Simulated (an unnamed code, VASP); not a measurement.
# Tl3Si: VASP beside the unnamed code

Wanted: the spread between two codes on one cell, functional and k mesh. The cell is generated by rule, not measured, and may not be a known phase. The cell is taken from a series of runs on this material, whose earlier steps may have relaxed, scaled, displaced or heated it; both programs get it as it stands.

Main program and level: unnamed code; plane waves, with VASP 6.6.1 beside it; LDA.

The structure was built from a prototype and need not be the compound's stable phase.

## 1. The structure

It takes space group Pm-3m (No. 221, cubic). Conventional cell: a = 4.609 Å, b = 4.609 Å, c = 4.609 Å, α = 90.00°, β = 90.00°, γ = 90.00°. Nearest to Si lie 12 Tl at 3.26 Å. Nearest to Tl lie 4 Si at 3.26 Å and 8 Tl at 3.26 Å. Farther neighbours are not listed.

## 2. VASP: relaxation of cell and atoms, LDA

The relaxed volume is the usual yardstick between codes: in a stiff, nearly cubic crystal its relative difference is about their pressure difference at one cell divided by the bulk modulus.

Lines of VASP's logs that name or quote its potential files are left out.

Contents of INCAR:

```
SYSTEM = Tl3Si
PREC = Accurate
ENCUT = 500
EDIFF = 1E-07
NELM = 120
ISMEAR = 0
SIGMA = 0.1
LREAL = .FALSE.
ALGO = Normal
GGA = PW92
NBANDS = 27
LORBIT = 11
LWAVE = .FALSE.
LCHARG = .FALSE.
ISIF = 3
IBRION = 2
NSW = 80
EDIFFG = -0.005
LASPH = .TRUE.
GGA_COMPAT = .FALSE.
NELMIN = 4
```

Contents of POSCAR:

```
Tl3Si
1.0
    4.6091810000      0.0000000000      0.0000000000
    0.0000000000      4.6091810000      0.0000000000
    0.0000000000      0.0000000000      4.6091810000
Si Tl
1 3
Direct
    0.0000000000      0.0000000000      0.0000000000
    0.0000000000      0.5000000000      0.5000000000
    0.5000000000      0.0000000000      0.5000000000
    0.5000000000      0.5000000000      0.0000000000
```

Contents of KPOINTS:

```
Automatic mesh
0
Gamma
8 8 8
0 0 0
```

Potentials, in the order of the species: Si and Tl_d (LDA family, release 64).

Command:

```sh
mpirun -np 1 vasp_std
```

Numbers of over 12 decimals in the logs are rounded to 6 here.

The log of the run:

```text
[banner, memory and clock lines left out]
running    1 mpi-ranks, on    1 nodes
 distrk:  each k-point on    1 cores,    1 groups
 distr:  one band on    1 cores,    1 groups

 POSCAR found type information on POSCAR SiTl
 POSCAR found :  2 types and       4 ions
|                                                                             |
|               ----> ADVICE to this user running VASP <----                  |
|                                                                             |
|     You enforced a specific xc type in the INCAR file but a different       |
|     [... a line on the potential file left out ...]
|     I HOPE YOU KNOW WHAT YOU ARE DOING!                                     |
|                                                                             |

 LDA part: xc-table for (Slater(with rela. corr.)+PW92), standard interpolation
 POSCAR, INCAR and KPOINTS ok, starting setup
 FFT: planning ... GRIDC
 FFT: planning ... GRID_SOFT
 FFT: planning ... GRID
 WAVECAR not read
 entering main loop
       N       E                     dE             d eps       ncg     rms          rms(c)
DAV:   1     0.222550856919E+03    0.22255E+03   -0.22027E+04  1890   0.142E+03
DAV:   2    -0.721674563764E+01   -0.22977E+03   -0.22563E+03  2005   0.315E+02
DAV:   3    -0.135803610855E+02   -0.63636E+01   -0.62889E+01  2183   0.438E+01
DAV:   4    -0.136409850278E+02   -0.60624E-01   -0.60587E-01  2016   0.411E+00
DAV:   5    -0.136416389420E+02   -0.65391E-03   -0.65390E-03  2097   0.496E-01    0.631E+00
DAV:   6    -0.134833669308E+02    0.15827E+00   -0.39270E-01  1993   0.399E+00    0.433E+00
DAV:   7    -0.134616466203E+02    0.21720E-01   -0.91433E-02  1983   0.192E+00    0.165E+00
DAV:   8    -0.134587854802E+02    0.28611E-02   -0.76917E-03  2005   0.497E-01    0.105E-01
DAV:   9    -0.134586869018E+02    0.98578E-04   -0.88599E-04  2004   0.110E-01    0.415E-02
DAV:  10    -0.134586807804E+02    0.61214E-05   -0.68781E-05  2004   0.535E-02    0.141E-02
DAV:  11    -0.134586807100E+02    0.70389E-07   -0.38634E-06  2012   0.953E-03    0.585E-03
DAV:  12    -0.134586805346E+02    0.17545E-06   -0.11093E-06  2020   0.612E-03    0.217E-03
DAV:  13    -0.134586805310E+02    0.36016E-08   -0.77296E-08  1024   0.163E-03
   1 F= -.13458681E+02 E0= -.13454770E+02  d E =-.134587E+02
 curvature:   0.00 expect dE= 0.000E+00 dE for cont linesearch  0.000E+00
 trial: gam= 0.00000 g(F)=  0.000E+00 g(S)=  0.139E-03 ort = 0.000E+00 (trialstep = 0.100E+01)
 search vector abs. value=  0.139E-03
 bond charge predicted
       N       E                     dE             d eps       ncg     rms          rms(c)
DAV:   1    -0.134610284665E+02   -0.23479E-02   -0.43564E-02  1902   0.156E+00    0.267E-01
DAV:   2    -0.134590186787E+02    0.20098E-02   -0.45281E-03  1902   0.484E-01    0.917E-02
DAV:   3    -0.134587497040E+02    0.26897E-03   -0.10296E-03  1933   0.234E-01    0.731E-02
DAV:   4    -0.134587412314E+02    0.84726E-05   -0.54464E-05  1927   0.382E-02    0.978E-03
DAV:   5    -0.134587389935E+02    0.22379E-05   -0.23860E-05  1943   0.345E-02    0.855E-03
DAV:   6    -0.134587388020E+02    0.19156E-06   -0.17558E-06  1954   0.859E-03    0.189E-03
DAV:   7    -0.134587387842E+02    0.17725E-07   -0.79871E-08  1075   0.134E-03
   2 F= -.13458739E+02 E0= -.13454848E+02  d E =-.582533E-04
 trial-energy change:   -0.000058  1 .order   -0.000057   -0.000139    0.000025
 step:   0.8523(harm=  0.8451)  dis= 0.00000  next Energy=   -13.458741 (dE=-0.601E-04)
 reached required accuracy - stopping structural energy minimisation
```

From OUTCAR (step 2):

```text
ion  position               nearest neighbor table
   1  0.000  0.000  0.000-   2 3.26   3 3.26   4 3.26   2 3.26   3 3.26   2 3.26   4 3.26   2 3.26
                             3 3.26   4 3.26   3 3.26   4 3.26
   2  0.000  0.500  0.500-   1 3.26   3 3.26   4 3.26   1 3.26   4 3.26   1 3.26   3 3.26   1 3.26
                             3 3.26   4 3.26   4 3.26   3 3.26
   3  0.500  0.000  0.500-   1 3.26   2 3.26   4 3.26   1 3.26   4 3.26   2 3.26   4 3.26   4 3.26
                             1 3.26   2 3.26   1 3.26   2 3.26
   4  0.500  0.500  0.000-   1 3.26   2 3.26   3 3.26   2 3.26   3 3.26   1 3.26   3 3.26   3 3.26
                             1 3.26   2 3.26   2 3.26   1 3.26

  LATTYP: Found a simple cubic cell.
 ALAT       =     4.6091810000

 Subroutine GETGRP returns: Found 48 space group operations
 (whereof 48 operations were pure point group operations)

The static configuration has the point symmetry O_h .

 Found     35 irreducible k-points:

   k-points           NKPTS =     35   k-points in BZ     NKDIM =     35   number of bands    NBANDS=     27

   dimension x,y,z NGX =    36 NGY =   36 NGZ =   36
   dimension x,y,z NGXF=    72 NGYF=   72 NGZF=   72

   ENCUT  =  500.0 eV  36.75 Ry    6.06 a.u.   8.40  8.40  8.40*2*pi/ulx,y,z

   NELECT =      43.0000    total number of electrons

 k-points in reciprocal lattice and weights: Automatic mesh
   0.00000000  0.00000000  0.00000000       0.002
   0.12500000  0.00000000  0.00000000       0.012
   0.25000000  0.00000000  0.00000000       0.012
   0.37500000  0.00000000  0.00000000       0.012
   0.50000000  0.00000000  0.00000000       0.006
   0.12500000  0.12500000  0.00000000       0.023
   0.25000000  0.12500000  0.00000000       0.047
   0.37500000  0.12500000  0.00000000       0.047
   0.50000000  0.12500000  0.00000000       0.023
[...]
0.50000000  0.50000000  0.37500000       0.012
   0.50000000  0.50000000  0.50000000       0.002

 average (electrostatic) potential at core
       1 -84.4583       2 -82.5394       3 -82.5394       4 -82.5394

 E-fermi :   7.0869

 k-point     1 :       0.0000    0.0000    0.0000
  band No.  band energies     occupation
    ...
     18       3.8463      2.00000
     19       3.8463      2.00000
     20       4.4835      2.00000
     21       4.4835      2.00000
     22       4.4835      2.00000
     23       9.8399      0.00000
     24       9.8399      0.00000
     25       9.8399      0.00000
     26      11.8717      0.00000
     27      11.8717      0.00000

 k-point     2 :       0.1250    0.0000    0.0000
  band No.  band energies     occupation
    ...
     18       3.2027      2.00000
     19       3.8860      2.00000
     20       4.6427      2.00000
     21       4.6427      2.00000
     22       5.9843      2.00000
     23       9.6201      0.00000
     24       9.6696      0.00000
     25       9.6696      0.00000
     26      11.0328      0.00000
     27      11.5972      0.00000

 k-point     3 :       0.2500    0.0000    0.0000
  band No.  band energies     occupation
    ...
     17       0.6038      2.00000
     18       3.1170      2.00000
     19       3.9915      2.00000
     20       5.1008      2.00000
     21       5.1008      2.00000
     22       7.7597      0.00000
     23       8.9532      0.00000
     24       8.9532      0.00000
     25       9.3703      0.00000
     26       9.8661      0.00000
    ...

  Total       -0.0113550     -0.0113550     -0.0113550      0.0000000     -0.0000000      0.0000000
  in kB       -0.1853758     -0.1853758     -0.1853758      0.0000000     -0.0000000      0.0000000
  external PRESSURE =      -0.1853758 kB  Pullay stress =       0.0000000 kB

  energy-cutoff  :      500.00
  volume of cell :       98.14
      direct lattice vectors                 reciprocal lattice vectors
     4.612624343 -0.000000000 -0.000000000     0.216796324 -0.000000000 -0.000000000
     0.000000000  4.612624343 -0.000000000     0.000000000  0.216796324 -0.000000000
     0.000000000  0.000000000  4.612624343     0.000000000  0.000000000  0.216796324

 POSITION                                       TOTAL-FORCE (eV/Angst)
 -----------------------------------------------------------------------------------
      0.00000      0.00000      0.00000        -0.000000     -0.000000      0.000000
      0.00000      2.30631      2.30631         0.000000     -0.000000      0.000000
      2.30631     -0.00000      2.30631        -0.000000      0.000000      0.000000
      2.30631      2.30631     -0.00000        -0.000000     -0.000000      0.000000
 -----------------------------------------------------------------------------------
    total drift:                                0.000000      0.000000      0.000000

  FREE ENERGIE OF THE ION-ELECTRON SYSTEM (eV)
  ---------------------------------------------------
  free  energy   TOTEN  =       -13.4587387842 eV

  energy  without entropy=      -13.4509577953  energy(sigma->0) =      -13.45484829

 reached required accuracy - stopping structural energy minimisation

 total charge
# of ion       s       p       d       tot
------------------------------------------
    1        0.921   0.609   0.000   1.530
    2        1.175   0.443   9.643  11.261
    3        1.175   0.443   9.643  11.261
    4        1.175   0.443   9.643  11.261
--------------------------------------------------
tot          4.446   1.938  28.929  35.313

[... 3 further parts left out ...]
```

CONTCAR:

```
Tl3Si
   1.00000000000000
     4.6126243434019019   -0.0000000000000000   -0.0000000000000000
     0.0000000000000000    4.6126243434019019   -0.0000000000000000
     0.0000000000000000    0.0000000000000000    4.6126243434019019
  Si              Tl
     1     3
Direct
     0.0000000000000000    0.0000000000000000    0.0000000000000000
     0.0000000000000000    0.5000000000000000    0.5000000000000000
     0.5000000000000000    0.0000000000000000    0.5000000000000000
     0.5000000000000000    0.5000000000000000    0.0000000000000000
```

## 3. The unnamed code: relaxation of cell and atoms, LDA

Unnamed-code runs on norm-conserving files, of PseudoDojo where its log says so.

The same cell, functional (in two slightly different forms), mesh and smearing now go to the unnamed code, which takes its cutoff from its data sets.

Contents of input.yaml:

```yaml
crystal:
  lattice:
    - [4.60918141, 0.0, 0.0]
    - [0.0, 4.60918141, 0.0]
    - [0.0, 0.0, 4.60918141]
  atoms:
    - { symbol: Si, position: [0.0, 0.0, 0.0] }
    - { symbol: Tl, position: [0.0, 0.5, 0.5] }
    - { symbol: Tl, position: [0.5, 0.0, 0.5] }
    - { symbol: Tl, position: [0.5, 0.5, 0.0] }
kpoints:
  mp_grid: { grid: [8, 8, 8] }
hamiltonian:
  xc: lda
  pseudopotentials: { kind: nc, accuracy: standard }
scf:
  occupations: { method: gaussian, width: 0.1 }
output:
  forces: true
  stress: true
  eigenvalues: true
relax:
  adjacent_minimum: "off"
  f_tol: 0.003
  max_steps: 80
  cell: { stress_tol: 0.03 }
```

Command:

```sh
dft run input.yaml --threads 4 --pin off --max-ram 8192MiB --backend cpu --events-out ev --progress --plain --runs-dir out
```

The log of the run:

```text
Engine: dft, x86_64-unknown-linux-gnu
Pseudopotentials: kind: nc
Pseudopotential: Si, nc, valence charge 4, recommended cutoff 435.38218 eV (normal), Si.nc.paw (PseudoDojo's, or run here from an input of PseudoDojo's; its table is named by hamiltonian.pseudopotentials.accuracy)
Pseudopotential: Tl, nc, valence charge 13, recommended cutoff 843.552974 eV (normal), Tl.nc.paw (PseudoDojo's, or run here from an input of PseudoDojo's; its table is named by hamiltonian.pseudopotentials.accuracy)
Functional definition: SPW92
  exchange = slater_x
  correlation = pw_c
Crystal: 4 atoms, lattice volume = 97.920 Å³
Basis set: ecut = 843.552974 eV, 5449 PW (Γ)
Bands: 26, of which v1, the nominal top of the filled ones, is band 22 counted from 1 (21 counted from 0)
Symmetry: 48 space group operations
Space group: Pm-3m (ITA 221), of the structure as read, at distance tolerance 4.6e-5 Å
k-points: 35 of 512
Non-local potential: Si, projectors of the file, l = 0: 2, l = 1: 2, l = 2: 2
Non-local potential: Tl, projectors of the file, l = 0: 2, l = 1: 2, l = 2: 2
Initial density: superposition of atomic densities (chi_scale 0.1, normalization cell, long waves kept (reshape's long-wave potential 0.00 eV rms))
Initial wavefunctions: pseudopotential atomic-orbital guess
Functional: x = slater, c = lda
SCF iter   1: F=—  HF=-5068.008388 eV  |F-HF|=—  |Δ(HF+E_count)|=         —  Δρ=1.49e-2  dr2=3.04e-1  ethr=3.10e-3  ⟨swp⟩=6.5  Hψ=3836  notcnv=0
preconditioner: auto → Kerker (q_TF=auto, 2.379 Å⁻¹)  [metal: Δε(μ)=0.002 eV  Ē_g=11.380 eV  σ=0.100 eV  W_gap=0.01  n_scr=26 (ndim 8)  ℏωp=24.6 eV  f_vac=0.000  D(μ)=1.56/eV (n_scr^D=6)]
SCF iter   2: F=—  HF=-5067.923904 eV  |F-HF|=—  |Δ(HF+E_count)|=   8.45e-2  Δρ=7.80e-3  dr2=8.85e-2  ethr=7.06e-4  ⟨swp⟩=2.3  Hψ=1853  notcnv=0  defer=1
SCF iter   3: F=—  HF=-5067.889563 eV  |F-HF|=—  |Δ(HF+E_count)|=   3.43e-2  Δρ=1.74e-3  dr2=2.59e-3  ethr=2.06e-4  ⟨swp⟩=2.1  Hψ=1566  notcnv=0  defer=1
SCF iter   4: F=—  HF=-5067.888669 eV  |F-HF|=—  |Δ(HF+E_count)|=   8.94e-4  Δρ=2.16e-4  dr2=4.09e-5  ethr=6.02e-6  ⟨swp⟩=2.2  Hψ=1242  notcnv=0  defer=3
SCF iter   5: F=—  HF=-5067.888603 eV  |F-HF|=—  |Δ(HF+E_count)|=   6.58e-5  Δρ=4.37e-5  dr2=3.11e-6  ethr=9.52e-8  ⟨swp⟩=2.3  Hψ=1611  notcnv=0  defer=3
SCF iter   6: F=—  HF=-5067.888603 eV  |F-HF|=—  |Δ(HF+E_count)|=   5.95e-7  Δρ=1.12e-5  dr2=2.28e-7  ethr=7.24e-9  ⟨swp⟩=2.7  Hψ=1686  notcnv=0  defer=3
SCF iter   7: F=-5067.888603 eV  HF=-5067.888603 eV  |F-HF|=1.29e-9  |Δ(HF+E_count)|=   4.52e-8  Δρ=2.48e-6  dr2=7.22e-9  ethr=2.33e-10  ⟨swp⟩=7.7  Hψ=4530  notcnv=0
SCF 1 converged in 7 iterations: F = -5067.888603 eV  dr2 = 7.22e-9
relax step   1: F+E_penalty+E_count = -5067.88860259 eV  Δ(F+E_penalty+E_count) = +0.000e0 eV  max|allowed force component| = 6.174e-28 eV/Å  Δτ_max = 0.0000 Å  P = -0.045 GPa  Ω = 97.920 Å³  (7 SCF iters, dr2 threshold 1.00e-7 eV, accepted)
[...]
relax step   2: F+E_penalty+E_count = -5067.88863143 eV  Δ(F+E_penalty+E_count) = -2.884e-5 eV  max|allowed force component| = 3.207e-29 eV/Å  Δτ_max = 0.0000 Å  P = +0.013 GPa  Ω = 97.811 Å³  energy of the carried Pulay correction = +1.814e-5 eV  (4 SCF iters, dr2 threshold 5.02e-9 eV, accepted)
[...]
relax step   3: F+E_penalty+E_count = -5067.88861127 eV  Δ(F+E_penalty+E_count) = +2.016e-5 eV  max|allowed force component| = 3.162e-29 eV/Å  Δτ_max = 0.0000 Å  P = +0.013 GPa  Ω = 97.811 Å³  stress off target by 1.32e-2 GPa  SCF on the basis re-selected at this cell (its energy is not comparable with the rows above)  (4 SCF iters)
basis re-selected at this cell: Δ(F+E_penalty+E_count) = +2.016e-5 eV, ΔP = -0.000 GPa vs the last step (what re-selecting the basis moved, of the pressure what is left beyond the Pulay correction that the steps carried, after the strain that the cell walked since its last selection, with what the two solves' SCF thresholds leave and, on support functions, any second-order correction that the steps lacked; it is no m [...]
SCF converged after 4 iterations
Free energy (F): -5067.888611 eV
Harris-Foulkes:  -5067.888611 eV  (|F-HF|=5.46e-12)
Internal energy: -5067.880937 eV  (E = F + TS)
E sigma→0 (E₀):  -5067.884774 eV
Entropy (-TS):   -0.007674 eV (-1.919 meV/atom)
Fermi energy:    10.789428 eV
--- Per-component energies (eV) ---
  E_band       = 62.202980
  E_kinetic    = 2592.575971
  E_local      = -2617.749873  (includes V_loc(G=0)·N_el)
  E_nonlocal   = -834.414815
  E_hartree    = 906.556461
  E_xc         = -1589.016729
  E_vxc        = -891.321221  (∫ρ·V_xc dr)
  E_ewald      = -3525.831953
  E_smearing   = -0.007674  (= −TS)
  E_closure    = 0.000000  (closes the sum)
  Σ components = -5067.888611   (vs F -5067.888611, Δ=0.00e0)
--- Forces (eV/Å), atoms counted from 1 ---
  atom   1  Si    -0.00000000    -0.00000000    -0.00000000
  atom   2  Tl     0.00000000     0.00000000     0.00000000
  atom   3  Tl     0.00000000     0.00000000    -0.00000000
  atom   4  Tl     0.00000000     0.00000000    -0.00000000
  max |Σ_I F_I| component: 7.45e-29 eV/Å
--- Stress (GPa, compression-positive) ---
        0.013248      -0.000000       0.000000
       -0.000000       0.013248       0.000000
        0.000000       0.000000       0.013248
  P = ⅓ Tr σ = 0.0132 GPa (0.132 kbar)
--- Band table (eV; the first three rows and the last of 35) ---
  k-point 0: bands = [... 18 lower, 7.4969, 8.1851, 8.1851, 8.1851, 13.5767, 13.5767, 13.5767, 15.6032]
  k-point 1: bands = [... 18 lower, 7.5362, 8.3450, 8.3450, 9.6739, 13.3513, 13.4020, 13.4020, 14.7534]
  k-point 2: bands = [... 18 lower, 7.6405, 8.8048, 8.8048, 11.4578, 12.6744, 12.6744, 13.0873, 13.5802]
  k-point 34: bands = [... 18 lower, 5.3678, 7.0084, 7.0084, 7.0084, 7.2486, 16.6916, 16.6916, 16.6916]
--- Relaxed structure (2 steps of the walk, 2 accepted, 1 SCFs on fresh bases) ---
  F+E_penalty+E_count = -5067.88861127 eV   max|allowed force component| = 3.162e-29 eV/Å   (the final SCF, on the basis selected at the relaxed cell)
  cell:  # Å, volume = 97.8112 Å³
    - [4.607473, 0, 0]
    - [0, 4.607473, 0]
    - [0, 0, 4.607473]
  atoms:
    - { symbol: Si, position: [0, 0, 0] }
    - { symbol: Tl, position: [0, 0.5, 0.5] }
    - { symbol: Tl, position: [0.5, 0, 0.5] }
    - { symbol: Tl, position: [0.5, 0.5, 0] }
```

Wall time 5.7 s (4 threads of Intel Xeon 6975P-C (Granite Rapids), shared host); peak memory 0.63 GiB.

In the SCF lines HF is the Harris–Foulkes energy and dr2 the Hartree energy of the density residual, in eV; the loop may stop once dr2 is under the threshold and the program's other checks hold. Hψ counts applications of the Hamiltonian.

## 4. Side by side

Known differences besides the potentials themselves: the cutoff is 843.553 eV in the unnamed code and 500 eV in VASP; VASP's log shows a relativistic correction to its local exchange, the unnamed code's none; the unnamed code adds a Pulay correction to the stress that steers its cell, VASP none. Total energies have different zeros and are not compared.

Compared:

```csv
quantity,unnamed code,VASP,difference
volume (Å³),97.81,98.14,-0.33 %
"edge a after relaxation, in the typed setting (Å)",4.607,4.613,-0.11 %
```

## 5. Outcome

| Property | Result |
| --- | --- |
| difference in volume (relaxation of cell and atoms, LDA) | -0.33 % |

**Reading.** The difference in volume is -0.33 % (relaxation of cell and atoms, LDA), within the 1.2 % picked in this series as the mark of a large difference, as far as the stopping tolerances let one tell. How closely two codes agree says nothing of how well the functional describes the real material.

[Lines on the potential files, build, host, timing and source positions are cut from VASP's logs without a mark.]

[Logs are printed without paths, hosts, clocks, repeated set-up lines and the standing remarks that a program may print on its own settings, such as how far it seeks lower states.]

[Hosts, paths, dates, database ids (printed as entryN), source tags and the programs' standing remarks are cut or masked in the printed files.]

[VASP runs that did not converge can be left out without a line of their own.]
